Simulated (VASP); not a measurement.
All values below come from PBEsol GGA, VASP's PBE PAW potentials (set 64) (plane waves; VASP).

VASP input:

INCAR:
```
SYSTEM=MgCl2
PREC=Accurate; ENCUT=300; LREAL=.FALSE.
LASPH=.TRUE.
EDIFF=1E-6; NELM=100; ALGO=Normal
ISMEAR=-1; SIGMA=0.01
GGA=PS
ISIF=2
LWAVE=.FALSE.; LCHARG=.FALSE.
```

KPOINTS:
```
Regular mesh
0
Gamma
9 9 9
```

### POSCAR
```
MgCl2
1
    1.8355560000     1.0597590000     6.1081820000
   -1.8355560000     1.0597590000     6.1081820000
    0.0000000000    -2.1195170000     6.1081820000
Mg Cl
1 2
Direct
  0.0000000000   0.0000000000   0.0000000000
  0.2581000000   0.2581000000   0.2581000000
  0.7419000000   0.7419000000   0.7419000000
```

POTCAR, in this order: Mg Cl (PBE.64 set). Program: vasp_std.

Output

OUTCAR:
```
 ion  position               nearest neighbor table
   1  0.000  0.000  0.000-   3 2.53   2 2.53   3 2.53   3 2.53   2 2.53   2 2.53
   2  0.258  0.258  0.258-   1 2.53   1 2.53   1 2.53
   3  0.742  0.742  0.742-   1 2.53   1 2.53   1 2.53
  LATTYP: Found a trigonal (rhomboedric) cell.
 ALAT       =     6.4654653593
 COS(alpha) =     0.8387997561
 Subroutine PRICEL returns:
 Original cell was already a primitive cell.
 Subroutine GETGRP returns: Found 12 space group operations
The static configuration has the point symmetry D_3d.
The dynamic configuration has the point symmetry D_3d.
 Subroutine INISYM returns: Found 12 space group operations
 Subroutine IBZKPT returns following result:
 Found     85 irreducible k-points:

 Following reciprocal coordinates:
            Coordinates               Weight
  0.000000  0.000000  0.000000      1.000000
  0.111111  0.000000  0.000000      6.000000
  0.222222  0.000000  0.000000      6.000000
  0.333333  0.000000 -0.000000      6.000000
  0.444444  0.000000  0.000000      6.000000
  0.111111  0.111111  0.000000      6.000000
  0.222222  0.111111  0.000000     12.000000
...
```

OSZICAR:
```
       N       E                     dE             d eps       ncg     rms          rms(c)
DAV:   1     0.726497392317E+02    0.72650E+02   -0.50907E+03  2040   0.703E+02
DAV:   2    -0.686725917077E+01   -0.79517E+02   -0.74327E+02  3272   0.165E+02
DAV:   3    -0.115654727957E+02   -0.46982E+01   -0.46867E+01  2616   0.470E+01
DAV:   4    -0.116168376593E+02   -0.51365E-01   -0.51348E-01  2500   0.619E+00
DAV:   5    -0.116178685541E+02   -0.10309E-02   -0.10308E-02  2648   0.814E-01    0.432E+00
DAV:   6    -0.113616818540E+02    0.25619E+00   -0.43546E-01  2276   0.402E+00    0.296E+00
DAV:   7    -0.113309272975E+02    0.30755E-01   -0.12972E-01  2568   0.225E+00    0.148E+00
DAV:   8    -0.113308944532E+02    0.32844E-04   -0.84728E-03  2576   0.779E-01    0.224E-01
DAV:   9    -0.113308470363E+02    0.47417E-04   -0.32646E-04  2540   0.169E-01    0.117E-01
DAV:  10    -0.113308881553E+02   -0.41119E-04   -0.14570E-04  2576   0.955E-02    0.215E-02
DAV:  11    -0.113308819832E+02    0.61721E-05   -0.43217E-05  2468   0.480E-02    0.142E-02
DAV:  12    -0.113308832403E+02   -0.12571E-05   -0.48042E-06  2612   0.175E-02    0.535E-03
DAV:  13    -0.113308835540E+02   -0.31367E-06   -0.14210E-07  1688   0.313E-03
   1 F= -.11330884E+02 E0= -.11330884E+02  d E =-.205946E-11
```

File OUTCAR:
```
------------------------ aborting loop because EDIFF is reached ----------------------------------------
  FORCE on cell =-STRESS in cart. coord.  units (eV):
  Direction    XX          YY          ZZ          XY          YZ          ZX
  --------------------------------------------------------------------------------------
  Total       -0.9242055     -0.9242053     -0.6649704     -0.0000000     -0.0000000      0.0000000
  in kB      -20.7702292    -20.7702259    -14.9442816     -0.0000000     -0.0000008      0.0000000
  external PRESSURE =     -18.8282456 kB  Pullay stress =       0.0000000 kB
  volume of cell :       71.29
      direct lattice vectors                 reciprocal lattice vectors
     1.835556000  1.059759000  6.108182000     0.272397028  0.157268510  0.054571603
    -1.835556000  1.059759000  6.108182000    -0.272397028  0.157268510  0.054571603
     0.000000000 -2.119517000  6.108182000     0.000000000 -0.314537020  0.054571628
 POSITION                                       TOTAL-FORCE (eV/Angst)
 -----------------------------------------------------------------------------------
      0.00000      0.00000      0.00000         0.000000      0.000000      0.000000
      0.00000      0.00000      4.72957         0.000000      0.000000      0.201317
      0.00000      0.00000     13.59498         0.000000     -0.000000     -0.201317
 -----------------------------------------------------------------------------------
    total drift:                               -0.000000      0.000000     -0.000000
  FREE ENERGIE OF THE ION-ELECTRON SYSTEM (eV)
  ---------------------------------------------------
  free  energy   TOTEN  =       -11.3308835540 eV

  energy  without entropy=      -11.3308835540  energy(sigma->0) =      -11.33088355
```
(Selected blocks of OUTCAR.)

At this cut-off the stress carries a Pulay error, which pulls relaxed volumes low.

The structure comes from a computed database's MgCl2 entry (R-3m), a phase known from measurement. The cell was not relaxed at this level.
